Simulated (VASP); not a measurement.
Output of a VASP run:

OSZICAR:
```
...
DAV:   7    -0.139449450588E+02    0.17826E+00   -0.19891E+00   860   0.105E+01    0.251E+01
DAV:   8    -0.139580260546E+02   -0.13081E-01   -0.38129E-01   832   0.602E+00    0.113E+01
DAV:   9    -0.139419563248E+02    0.16070E-01   -0.56027E-02   804   0.217E+00    0.500E-01
DAV:  10    -0.139423451620E+02   -0.38884E-03   -0.12394E-03   868   0.322E-01    0.551E-01
DAV:  11    -0.139432570155E+02   -0.91185E-03   -0.21387E-03   704   0.518E-01    0.138E-01
DAV:  12    -0.139432055712E+02    0.51444E-04   -0.17277E-04   856   0.128E-01    0.174E-01
DAV:  13    -0.139432066212E+02   -0.10499E-05   -0.78378E-05   856   0.706E-02    0.627E-02
DAV:  14    -0.139432100445E+02   -0.34233E-05   -0.35981E-06   776   0.190E-02    0.230E-02
DAV:  15    -0.139432107008E+02   -0.65633E-06   -0.35928E-06   800   0.176E-02
   1 F= -.13943211E+02 E0= -.13943211E+02  d E =-.139432E+02
       N       E                     dE             d eps       ncg     rms          rms(c)
DAV:   1    -0.155046810378E+02   -0.15615E+01   -0.35351E+01   936   0.504E+01    0.113E+01
DAV:   2    -0.142134423097E+02    0.12912E+01   -0.41656E+00   968   0.166E+01    0.543E+00
DAV:   3    -0.138672757773E+02    0.34617E+00   -0.20865E+00  1108   0.887E+00    0.666E+00
DAV:   4    -0.138679034936E+02   -0.62772E-03   -0.21546E-01   956   0.320E+00    0.419E+00
DAV:   5    -0.139220918762E+02   -0.54188E-01   -0.46825E-02  1056   0.168E+00    0.946E-01
DAV:   6    -0.139294793196E+02   -0.73874E-02   -0.43882E-02  1100   0.114E+00    0.214E-01
DAV:   7    -0.139291479342E+02    0.33139E-03   -0.10316E-03   940   0.272E-01    0.101E-01
DAV:   8    -0.139292282848E+02   -0.80351E-04   -0.16321E-04   888   0.106E-01    0.222E-02
DAV:   9    -0.139292271305E+02    0.11543E-05   -0.13545E-05   916   0.348E-02    0.724E-03
DAV:  10    -0.139292275870E+02   -0.45645E-06   -0.15820E-06   716   0.128E-02
   2 F= -.13929228E+02 E0= -.13929228E+02  d E =0.139831E-01
       N       E                     dE             d eps       ncg     rms          rms(c)
DAV:   1    -0.144871456396E+02   -0.55792E+00   -0.10694E+01   944   0.278E+01    0.651E+00
DAV:   2    -0.140780040601E+02    0.40914E+00   -0.87489E-01   784   0.779E+00    0.238E+00
DAV:   3    -0.139917406192E+02    0.86263E-01   -0.41756E-01  1096   0.445E+00    0.296E+00
DAV:   4    -0.139900594729E+02    0.16811E-02   -0.48854E-02  1012   0.159E+00    0.194E+00
DAV:   5    -0.140016095146E+02   -0.11550E-01   -0.16082E-02  1136   0.675E-01    0.184E-01
DAV:   6    -0.140019819752E+02   -0.37246E-03   -0.19874E-03  1072   0.312E-01    0.168E-01
DAV:   7    -0.140023202886E+02   -0.33831E-03   -0.38758E-04  1192   0.138E-01    0.171E-02
DAV:   8    -0.140023195548E+02    0.73387E-06   -0.74559E-06   788   0.222E-02
   3 F= -.14002320E+02 E0= -.14002320E+02  d E =-.591089E-01
       N       E                     dE             d eps       ncg     rms          rms(c)
DAV:   1    -0.140024737939E+02   -0.15351E-03   -0.31652E-03   940   0.482E-01    0.115E-01
DAV:   2    -0.140023555741E+02    0.11822E-03   -0.27841E-04   800   0.143E-01    0.459E-02
DAV:   3    -0.140023267955E+02    0.28779E-04   -0.14471E-04  1076   0.802E-02    0.559E-02
DAV:   4    -0.140023271823E+02   -0.38677E-06   -0.13770E-05   948   0.271E-02    0.364E-02
DAV:   5    -0.140023301001E+02   -0.29179E-05   -0.54234E-06  1032   0.131E-02    0.407E-03
DAV:   6    -0.140023296049E+02    0.49521E-06   -0.74579E-07   424   0.684E-03
   4 F= -.14002330E+02 E0= -.14002330E+02  d E =-.591189E-01
```

### OUTCAR
```
------------------------ aborting loop because EDIFF is reached ----------------------------------------
  FORCE on cell =-STRESS in cart. coord.  units (eV):
  Direction    XX          YY          ZZ          XY          YZ          ZX
  --------------------------------------------------------------------------------------
  Total        0.0109084      0.0109084      0.0109084     -0.0000000      0.0000000      0.0000000
  in kB        0.5651138      0.5651138      0.5651138     -0.0000000      0.0000000      0.0000000
  external PRESSURE =       0.5651138 kB  Pullay stress =       0.0000000 kB
  volume of cell :       30.93
      direct lattice vectors                 reciprocal lattice vectors
     0.000000000  2.491349079  2.491349079    -0.200694477  0.200694477  0.200694477
     2.491349079 -0.000000000  2.491349079     0.200694477 -0.200694477  0.200694477
     2.491349079  2.491349079  0.000000000     0.200694477  0.200694477 -0.200694477
 POSITION                                       TOTAL-FORCE (eV/Angst)
 -----------------------------------------------------------------------------------
      0.00000      0.00000      0.00000        -0.000000     -0.000000      0.000000
      2.49135      2.49135      2.49135         0.000000      0.000000     -0.000000
 -----------------------------------------------------------------------------------
    total drift:                                0.000000      0.000000      0.000000
  FREE ENERGIE OF THE ION-ELECTRON SYSTEM (eV)
  ---------------------------------------------------
  free  energy   TOTEN  =       -14.0023296049 eV

  energy  without entropy=      -14.0023296049  energy(sigma->0) =      -14.00232960

 reached required accuracy - stopping structural energy minimisation
```
(Selected blocks of OUTCAR.)

### POSCAR
```
YN
1
    0.0000000000     2.4400000000     2.4400000000
    2.4400000000     0.0000000000     2.4400000000
    2.4400000000     2.4400000000     0.0000000000
Y N
1 1
Direct
  0.0000000000   0.0000000000   0.0000000000
  0.5000000000   0.5000000000   0.5000000000
```

Write an INCAR and KPOINTS that could have produced this output.

One answer among several that fit: the input of the run itself, vdW-DF2, plane waves, VASP's PBE PAW potentials (set 64).

**KPOINTS**
```
Automatic mesh
0
Gamma
8 8 8
0 0 0
```

INCAR:
```
SYSTEM = YN
PREC = Accurate
ENCUT = 520
EDIFF = 1E-6
NELM = 100
ALGO = Normal
LREAL = .FALSE.
LASPH = .TRUE.
ISMEAR = 0
SIGMA = 0.05
GGA = ML
ZAB_VDW = -1.8867
LUSE_VDW = .TRUE.
AGGAC = 0.0
LMAXMIX = 4
LWAVE = .FALSE.
LCHARG = .FALSE.
IBRION = 2
ISIF = 3
NSW = 60
EDIFFG = -0.01
```

POTCAR, in this order: Y_sv N (PBE.64 set). Program: vasp_std.

Energy and stress use the plane-wave basis of the starting cell.

The compound is YN in the rock salt structure. This run relaxes it. Symmetry was kept, so distortions that lower it aren't found.
